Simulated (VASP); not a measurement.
Level of theory: rev-vdW-DF2, VASP's PBE PAW potentials (set 64) (plane waves; VASP).

A VASP calculation is set up with these files.

### INCAR
```
IBRION = 2
EDIFFG = -0.02   # ionic stop
ISMEAR = 0
PARAM2 = 0.7114
PARAM1 = 0.1234568
SIGMA = 0.05
EDIFF = 1E-6
LCHARG = .FALSE.
PREC = Accurate
LUSE_VDW = .TRUE.
NSW = 60
LREAL = .FALSE.   # projection in real space or not
ZAB_VDW = -1.8867
LWAVE = .FALSE.
SYSTEM = K2S
LASPH = .TRUE.
GGA = MK
ISIF = 3
ENCUT = 520
NELM = 100
AGGAC = 0.0
ALGO = Normal
```

### POSCAR
```
K2S
1
    0.0000000000     3.6851217586     3.6851217586
    3.6851217586     0.0000000000     3.6851217586
    3.6851217586     3.6851217586     0.0000000000
K S
2 1
Direct
  0.2500000000   0.2500000000   0.2500000000
  0.7500000000   0.7500000000   0.7500000000
  1.0000000000   0.0000000000   0.0000000000
```

File KPOINTS:
```
Regular mesh
0
Gamma
  5 5 5
0 0 0
```

POTCAR, in this order: K_sv S (PBE.64 set). Program: vasp_std.

Output

**OSZICAR**
```
       N       E                     dE             d eps       ncg     rms          rms(c)
DAV:   1     0.163400943662E+03    0.16340E+03   -0.11346E+04   320   0.130E+03
DAV:   2     0.639960299844E+01   -0.15700E+03   -0.15381E+03   360   0.343E+02
DAV:   3    -0.551277304379E+01   -0.11912E+02   -0.11889E+02   600   0.748E+01
DAV:   4    -0.577297228621E+01   -0.26020E+00   -0.26013E+00   440   0.106E+01
DAV:   5    -0.578726498639E+01   -0.14293E-01   -0.14293E-01   536   0.148E+00    0.559E+00
DAV:   6    -0.439852206852E+01    0.13887E+01   -0.43303E+00   368   0.889E+00    0.506E+00
DAV:   7    -0.431331810069E+01    0.85204E-01   -0.10711E+00   416   0.382E+00    0.397E+00
DAV:   8    -0.431837291011E+01   -0.50548E-02   -0.23421E-01   368   0.216E+00    0.567E-01
DAV:   9    -0.430819252367E+01    0.10180E-01   -0.70911E-02   384   0.885E-01    0.495E-01
DAV:  10    -0.431050183770E+01   -0.23093E-02   -0.45940E-03   360   0.344E-01    0.787E-02
DAV:  11    -0.431036620314E+01    0.13563E-03   -0.17134E-03   424   0.140E-01    0.338E-02
DAV:  12    -0.431042872360E+01   -0.62520E-04   -0.33978E-04   408   0.677E-02    0.422E-02
DAV:  13    -0.431042948049E+01   -0.75690E-06   -0.35086E-05   376   0.223E-02    0.217E-02
DAV:  14    -0.431042805708E+01    0.14234E-05   -0.12941E-05   336   0.127E-02    0.492E-03
DAV:  15    -0.431042794493E+01    0.11215E-06   -0.27809E-07   288   0.356E-03
   1 F= -.43104279E+01 E0= -.43104279E+01  d E =-.431043E+01
```

OUTCAR:
```
------------------------ aborting loop because EDIFF is reached ----------------------------------------
  FORCE on cell =-STRESS in cart. coord.  units (eV):
  Direction    XX          YY          ZZ          XY          YZ          ZX
  --------------------------------------------------------------------------------------
  Total        0.0420516      0.0420516      0.0420516     -0.0000000      0.0000000      0.0000000
  in kB        0.6731434      0.6731434      0.6731434     -0.0000000      0.0000000      0.0000000
  external PRESSURE =       0.6731434 kB  Pullay stress =       0.0000000 kB
  volume of cell :      100.09
      direct lattice vectors                 reciprocal lattice vectors
     0.000000000  3.685121759  3.685121759    -0.135680727  0.135680727  0.135680727
     3.685121759  0.000000000  3.685121759     0.135680727 -0.135680727  0.135680727
     3.685121759  3.685121759  0.000000000     0.135680727  0.135680727 -0.135680727
  FREE ENERGIE OF THE ION-ELECTRON SYSTEM (eV)
  ---------------------------------------------------
  free  energy   TOTEN  =        -4.3104279449 eV

  energy  without entropy=       -4.3104279449  energy(sigma->0) =       -4.31042794

 reached required accuracy - stopping structural energy minimisation
```
(Selected blocks of OUTCAR.)

The compound is K2S in the antifluorite structure. It was relaxed first.
